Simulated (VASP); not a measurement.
OSZICAR of a VASP run on BeO (space group P6_3mc):

**OSZICAR**
```
       N       E                     dE             d eps       ncg     rms          rms(c)
DAV:   1     0.951654403296E+02    0.95165E+02   -0.11313E+04   576   0.180E+03
DAV:   2    -0.259271916133E+02   -0.12109E+03   -0.11128E+03   784   0.365E+02
DAV:   3    -0.305899946787E+02   -0.46628E+01   -0.46367E+01   768   0.708E+01
DAV:   4    -0.306337153805E+02   -0.43721E-01   -0.43698E-01   704   0.828E+00
DAV:   5    -0.306344148869E+02   -0.69951E-03   -0.69936E-03   744   0.832E-01    0.901E+00
DAV:   6    -0.284850298299E+02    0.21494E+01   -0.75124E+00   652   0.248E+01    0.291E+00
DAV:   7    -0.284727773955E+02    0.12252E-01   -0.13783E-01   684   0.408E+00    0.185E+00
DAV:   8    -0.284806534504E+02   -0.78761E-02   -0.39105E-02   624   0.304E+00    0.259E-01
DAV:   9    -0.284797088030E+02    0.94465E-03   -0.26392E-03   748   0.524E-01    0.708E-02
DAV:  10    -0.284800301996E+02   -0.32140E-03   -0.77488E-04   656   0.245E-01    0.500E-02
DAV:  11    -0.284799937315E+02    0.36468E-04   -0.15855E-04   736   0.121E-01    0.405E-03
DAV:  12    -0.284799941173E+02   -0.38580E-06   -0.42304E-06   652   0.241E-02
   1 F= -.28479994E+02 E0= -.28479994E+02  d E =-.975981E-64
```

Which electronic solver shows in the log?

It is blocked Davidson (ALGO = Normal, or the opening steps of other solvers). The INCAR had ALGO = Normal.

Can the final energy be trusted as converged?

The run converged. It stopped with EDIFF = 1E-6, NELM = 100 (PBE GGA, plane waves, VASP's PBE PAW potentials (set 64)).

The structure comes from a computed database's BeO entry; how it stands against other phases isn't given here. The cell was not relaxed at this level. The run is one of a series of settings (ENCUT = 800 against the base run), some of them coarse on purpose.
